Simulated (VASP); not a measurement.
All values below come from PBEsol GGA, VASP's PBE PAW potentials (set 64) (plane waves; VASP).

A VASP calculation is set up with these files.

File POSCAR:
```
CsGeBr3
5.4226630
  1.0000000000   0.0000000000   0.0000000000
  0.0000000000   1.0000000000   0.0000000000
  0.0000000000   0.0000000000   1.0000000000
Cs Ge Br
1 1 3
Cart
  0.0017700000   0.0033470000  -0.0011340000
  0.5037570000   0.4800960000   0.5108660000
  0.5130590000   0.5214850000  -0.0020520000
  0.0045020000   0.5103110000   0.4919650000
  0.4769130000  -0.0152380000   0.5003550000
```

INCAR:
```
SYSTEM = CsGeBr3
PREC = Accurate; ENCUT = 300; LREAL = .False.
LASPH = .True.
EDIFF = 1E-6; NELM = 100; ALGO = Normal
LMAXMIX = 4
ISMEAR = -1; SIGMA = 0.01
GGA = PS
ISIF = 2
LWAVE = .False.; LCHARG = .False.
```

File KPOINTS:
```
Automatic mesh
0
Gamma
3 3 3
0 0 0
```

POTCAR, in this order: Cs_sv Ge_d Br (PBE.64 set). Program: vasp_std.

Output of the run:

**OSZICAR**
```
       N       E                     dE             d eps       ncg     rms          rms(c)
DAV:   1     0.327546897193E+03    0.32755E+03   -0.15252E+04   838   0.163E+03
DAV:   2     0.265269196311E+02   -0.30102E+03   -0.29305E+03   852   0.415E+02
DAV:   3    -0.160957239922E+02   -0.42623E+02   -0.42453E+02   920   0.129E+02
DAV:   4    -0.174406172704E+02   -0.13449E+01   -0.13433E+01   902   0.278E+01
DAV:   5    -0.174647356939E+02   -0.24118E-01   -0.24112E-01   942   0.352E+00    0.643E+00
DAV:   6    -0.171984357360E+02    0.26630E+00   -0.55698E-01  1016   0.499E+00    0.381E+00
DAV:   7    -0.171809334662E+02    0.17502E-01   -0.24597E-01   896   0.247E+00    0.998E-01
DAV:   8    -0.171819873178E+02   -0.10539E-02   -0.38280E-02   902   0.158E+00    0.114E-01
DAV:   9    -0.171820079620E+02   -0.20644E-04   -0.19900E-03   928   0.430E-01    0.574E-02
DAV:  10    -0.171821962049E+02   -0.18824E-03   -0.35461E-04   950   0.124E-01    0.338E-02
DAV:  11    -0.171822123698E+02   -0.16165E-04   -0.10374E-04   952   0.931E-02    0.854E-03
DAV:  12    -0.171822132702E+02   -0.90043E-06   -0.97441E-06   832   0.183E-02
   1 F= -.17182213E+02 E0= -.17182213E+02  d E =-.808241E-14
```

File OUTCAR:
```
------------------------ aborting loop because EDIFF is reached ----------------------------------------
  FORCE on cell =-STRESS in cart. coord.  units (eV):
  Direction    XX          YY          ZZ          XY          YZ          ZX
  --------------------------------------------------------------------------------------
  Total        0.0997790      0.0557915      0.1694911      0.0307814     -0.0732745     -0.0009901
  in kB        1.0025638      0.5605841      1.7030193      0.3092869     -0.7362506     -0.0099484
  external PRESSURE =       1.0887224 kB  Pullay stress =       0.0000000 kB
  volume of cell :      159.45
      direct lattice vectors                 reciprocal lattice vectors
     5.422663000  0.000000000  0.000000000     0.184411239  0.000000000  0.000000000
     0.000000000  5.422663000  0.000000000     0.000000000  0.184411239  0.000000000
     0.000000000  0.000000000  5.422663000     0.000000000  0.000000000  0.184411239
 POSITION                                       TOTAL-FORCE (eV/Angst)
 -----------------------------------------------------------------------------------
      0.00960      0.01815      5.41651        -0.019867      0.025445     -0.000524
      2.73170      2.60340      2.77025        -0.024659      0.141519     -0.084352
      2.78215      2.82784      5.41154        -0.053494     -0.245586      0.011392
      0.02441      2.76724      2.66776        -0.090091     -0.179443      0.065661
      2.58614      5.34003      2.71326         0.188111      0.258065      0.007822
 -----------------------------------------------------------------------------------
    total drift:                                0.003121     -0.002768     -0.003436
  FREE ENERGIE OF THE ION-ELECTRON SYSTEM (eV)
  ---------------------------------------------------
  free  energy   TOTEN  =       -17.1822132702 eV

  energy  without entropy=      -17.1822132702  energy(sigma->0) =      -17.18221327
```
(Selected blocks of OUTCAR.)

**OUTCAR**
```
 val. band max:        0.8320169129   @ k =   0.3333   0.3333   0.3333

 cond. band min:       4.0804755205   @ k =   0.3333   0.3333   0.3333


 Fermi energy:         1.1277785875

 k-point     1 :       0.0000    0.0000    0.0000
  band No.  band energies     occupation
      1     -22.7850      2.00000
      2     -22.7843      2.00000
      3     -22.7690      2.00000
      4     -22.7685      2.00000
      5     -22.7677      2.00000
      6     -19.0979      2.00000
      7     -13.5117      2.00000
      8     -12.6104      2.00000
      9     -12.5972      2.00000
     10      -5.9910      2.00000
     11      -5.9840      2.00000
     12      -5.9824      2.00000
     13      -4.6432      2.00000
     14      -3.1932      2.00000
     15      -3.1628      2.00000
     16      -3.1149      2.00000
     17      -0.4361      2.00000
     18      -0.4048      2.00000
     19      -0.3892      2.00000
     20      -0.0987      2.00000
     21      -0.0928      2.00000
     22      -0.0822      2.00000
     23       5.2663      0.00000
     24       5.8098      0.00000
     25       5.8234      0.00000
     26       6.2595      0.00000

 k-point     2 :       0.3333    0.0000    0.0000
  band No.  band energies     occupation
      1     -22.7851      2.00000
      2     -22.7830      2.00000
      3     -22.7693      2.00000
      4     -22.7688      2.00000
      5     -22.7680      2.00000
      6     -19.0939      2.00000
      7     -13.3622      2.00000
      8     -12.7908      2.00000
      9     -12.5967      2.00000
     10      -5.9478      2.00000
     11      -5.9421      2.00000
     12      -5.9210      2.00000
     13      -5.5918      2.00000
     14      -3.1485      2.00000
     15      -3.1233      2.00000
     16      -1.5389      2.00000
     17      -0.6856      2.00000
     18      -0.6048      2.00000
     19      -0.5440      2.00000
     20      -0.3139      2.00000
     21      -0.2796      2.00000
     22       0.1423      2.00000
...
```

The band edges printed are those of the mesh points only. The 3 3 3 Gamma mesh misses R (1/2, 1/2, 1/2), where the band edges of such near-cubic halide perovskites lie, so the true gap is much smaller than these edges suggest.

At this cut-off the stress carries a Pulay error, which pulls relaxed volumes low. Unless said otherwise, spin-orbit coupling is left out, though it shifts the bands of the heavy elements here.

The structure comes from a computed database's CsGeBr3 entry; how it stands against other phases isn't given here. The cell was not relaxed at this level, atoms are displaced from their ideal sites, and its volume differs by -5.9 % from the start's.
